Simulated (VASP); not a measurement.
Computed with PBE GGA, VASP's PBE PAW potentials (set 64) (plane waves; VASP).

A VASP calculation is set up with these files.

INCAR:
```
SYSTEM = NbN
PREC = Accurate; ENCUT = 520; LREAL = F
LASPH = T
EDIFF = 1E-6; NELM = 100; ALGO = Normal
LMAXMIX = 4
ISMEAR = -1; SIGMA = 0.3
GGA = PE
ISIF = 2
LWAVE = F; LCHARG = F
```

File KPOINTS:
```
Automatic mesh
0
Gamma
13 13 13
0 0 0
```

File POSCAR:
```
NbN
1
    0.0000000000     2.1950000000     2.1950000000
    2.1950000000     0.0000000000     2.1950000000
    2.1950000000     2.1950000000     0.0000000000
Nb N
1 1
Direct
  0.0000000000   0.0000000000   0.0000000000
  0.5000000000   0.5000000000   0.5000000000
```

POTCAR, in this order: Nb_sv N (PBE.64 set). Program: vasp_std.

### Question
What will the output report for the number of irreducible k-points (NKPTS), number of bands (NBANDS), largest plane-wave count, number of space-group operations, FFT grid (NGX, NGY, NGZ)?

### Answer

number of irreducible k-points (NKPTS): 84
number of bands (NBANDS): 13
largest plane-wave count: 584
number of space-group operations: 48
FFT grid (NGX, NGY, NGZ): 24 × 24 × 24

The compound is NbN in the rock salt structure, the cubic δ form, which competes with hexagonal ones. The cell was not relaxed at this level. The run is one of a series of settings (ISMEAR = -1, SIGMA = 0.3 against the base run), some of them coarse on purpose. VASP warned that the highest band is occupied, so more bands are needed.
